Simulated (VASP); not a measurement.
Calculation: PBEsol GGA, VASP's PBE PAW potentials (set 64) (plane waves; VASP).

VASP input:

### INCAR
```
ENCUT = 500   # plane-wave cut-off (eV)
IBRION = 2
ISMEAR = 1
EDIFFG = -0.02
LMAXMIX = 4   # l cut-off of mixed one-centre charges
ISIF = 3   # ions, shape and volume
ALGO = Normal   # blocked Davidson
LCHARG = .FALSE.
LASPH = .TRUE.   # aspherical one-centre terms
PREC = Accurate
LWAVE = .FALSE.
SYSTEM = TiS2
NELM = 100
NSW = 40
EDIFF = 1E-6   # SCF stop (eV)
GGA = PS   # PBEsol
LREAL = .FALSE.   # projection in real space or not
SIGMA = 0.1
PSTRESS = 50
```

File KPOINTS:
```
Automatic mesh
0
Gamma
11 11 6
0 0 0
```

POSCAR:
```
TiS2
1
    1.6402653366    -2.8410234047    -0.0000000000
    1.6402653366     2.8410234047    -0.0000000000
   -0.0000000000     0.0000000000     5.3026339478
Ti S
1 2
Direct
  0.0000000000   0.0000000000   0.0000000000
  0.3333330000   0.6666670000   0.2713639520
  0.6666670000   0.3333330000   0.7286360480
```

POTCAR, in this order: Ti_sv S (PBE.64 set). Program: vasp_std.

The resulting files:

### OSZICAR
```
       N       E                     dE             d eps       ncg     rms          rms(c)
DAV:   1     0.202314465729E+03    0.20231E+03   -0.11815E+04  2688   0.151E+03
DAV:   2    -0.339489928848E+01   -0.20571E+03   -0.20346E+03  2864   0.385E+02
DAV:   3    -0.236940472626E+02   -0.20299E+02   -0.20093E+02  4120   0.108E+02
DAV:   4    -0.242298641841E+02   -0.53582E+00   -0.53555E+00  3376   0.183E+01
DAV:   5    -0.242490038361E+02   -0.19140E-01   -0.19139E-01  4328   0.305E+00    0.163E+01
DAV:   6    -0.220632909984E+02    0.21857E+01   -0.36494E+01  3528   0.514E+01    0.105E+01
DAV:   7    -0.212775938709E+02    0.78570E+00   -0.17455E+01  3736   0.307E+01    0.593E+00
DAV:   8    -0.210981062979E+02    0.17949E+00   -0.28118E+00  3448   0.140E+01    0.229E+00
DAV:   9    -0.210679436434E+02    0.30163E-01   -0.25957E-01  3480   0.446E+00    0.628E-01
DAV:  10    -0.210677926282E+02    0.15102E-03   -0.17931E-02  3232   0.127E+00    0.293E-01
DAV:  11    -0.210685345659E+02   -0.74194E-03   -0.87904E-03  3944   0.726E-01    0.242E-01
DAV:  12    -0.210678412540E+02    0.69331E-03   -0.31828E-03  3776   0.417E-01    0.690E-02
DAV:  13    -0.210678282943E+02    0.12960E-04   -0.18821E-04  3568   0.111E-01    0.193E-02
DAV:  14    -0.210678246296E+02    0.36648E-05   -0.21080E-05  3544   0.317E-02    0.812E-03
DAV:  15    -0.210678247633E+02   -0.13377E-06   -0.58288E-07  1928   0.680E-03
   1 F= -.19525521E+02 E0= -.19525625E+02  d E =-.195255E+02
```

File OUTCAR:
```
------------------------ aborting loop because EDIFF is reached ----------------------------------------
  FORCE on cell =-STRESS in cart. coord.  units (eV):
  Direction    XX          YY          ZZ          XY          YZ          ZX
  --------------------------------------------------------------------------------------
  Total        1.5424130      1.5424136      1.5608424      0.0000000      0.0000000      0.0000000
  in kB       50.0035344     50.0035522     50.6009960      0.0000000      0.0000000      0.0000000
  external PRESSURE =       0.2026942 kB  Pullay stress =      50.0000000 kB
  volume of cell :       49.42
      direct lattice vectors                 reciprocal lattice vectors
     1.640265337 -2.841023405  0.000000000     0.304828730 -0.175992918  0.000000000
     1.640265337  2.841023405  0.000000000     0.304828730  0.175992918  0.000000000
     0.000000000  0.000000000  5.302633948     0.000000000  0.000000000  0.188585524
  FREE ENERGIE OF THE ION-ELECTRON SYSTEM (eV)
  ---------------------------------------------------
  free  energy   TOTEN  =       -21.0678247633 eV

  energy  without entropy=      -21.0681388642  energy(sigma->0) =      -21.06792946
  enthalpy is  TOTEN    =       -19.5255207662 eV   P V=        1.5423039971

 reached required accuracy - stopping structural energy minimisation
```
(Selected blocks of OUTCAR.)

Without a dispersion term in the relaxation, distances and binding between the weakly bound layers, chains or molecules are unreliable, and so is what depends on them.

The compound is TiS2 in the 1T layered structure. It was relaxed first under an external pressure of 5 GPa.
